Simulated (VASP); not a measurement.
Consider the following.

```
CELL_PARAMETERS angstrom
      2.09804    -3.63390     0.00000
      2.09804     3.63390     0.00000
      0.00000     0.00000     6.81490
ATOMIC_POSITIONS crystal
  Cd 0.66667 0.33333 0.50000
  Cd 0.33333 0.66667 0.00000
  S  0.66667 0.33333 0.87700
  S  0.33333 0.66667 0.37700
```

These are PBE GGA, VASP's PBE PAW potentials (set 64) (plane waves; VASP 6.6.1) values and carry that method's errors. Run with 480 eV cut-off, 6×6×4 Γ-centred mesh, Gaussian smearing of 0.050 eV, potentials Cd S.

Each row applies one change to this cell, with the atoms held at their fractional coordinates (not relaxed after the strain). The cell was relaxed at other settings, and it keeps the small stress of the first row; at a fixed cut-off the stress holds a Pulay part, so it need not integrate to ΔE exactly. Stress is in GPa, positive when the cell is compressed; gaps are those on the k-mesh, and 0.00 means metallic.

```
change                             ΔE (meV/atom)    σxx    σyy    σzz  largest shear component, with its sign (GPa)  gap (eV)
---------------------------------  -------------  -----  -----  -----  --------------------------------------------  --------
none                                         0.0   0.36   0.36   0.44                                          0.00      1.12
isotropic strain of +1.5 %                   5.3  -1.87  -1.87  -1.78                                          0.00      1.01
uniaxial strain of +4.0 % along z              …      …      …      …                                             …         …
isotropic strain of -1.5 %                     …      …      …      …                                             …         …
isotropic strain of -0.5 %                   2.1   1.22   1.22   1.29                                          0.00      1.16
```

### Question
Fill in the missing entries.

### Answer

- isotropic strain of -1.5 %, ΔE (meV/atom): 12.7
- isotropic strain of -1.5 %, σxx: 3.13
- isotropic strain of -1.5 %, σyy: 3.13
- isotropic strain of -1.5 %, σzz: 3.21
- isotropic strain of -1.5 %, largest shear component, with its sign (GPa): 0.00
- isotropic strain of -1.5 %, gap (eV): 1.23
- uniaxial strain of +4.0 % along z, ΔE (meV/atom): 10.0
- uniaxial strain of +4.0 % along z, σxx: -0.52
- uniaxial strain of +4.0 % along z, σyy: -0.52
- uniaxial strain of +4.0 % along z, σzz: -3.35
- uniaxial strain of +4.0 % along z, largest shear component, with its sign (GPa): 0.00
- uniaxial strain of +4.0 % along z, gap (eV): 0.98

Failed runs are left out, and for metals the shear rows, which the mesh's noise covers.

The compound is CdS in the wurtzite structure.
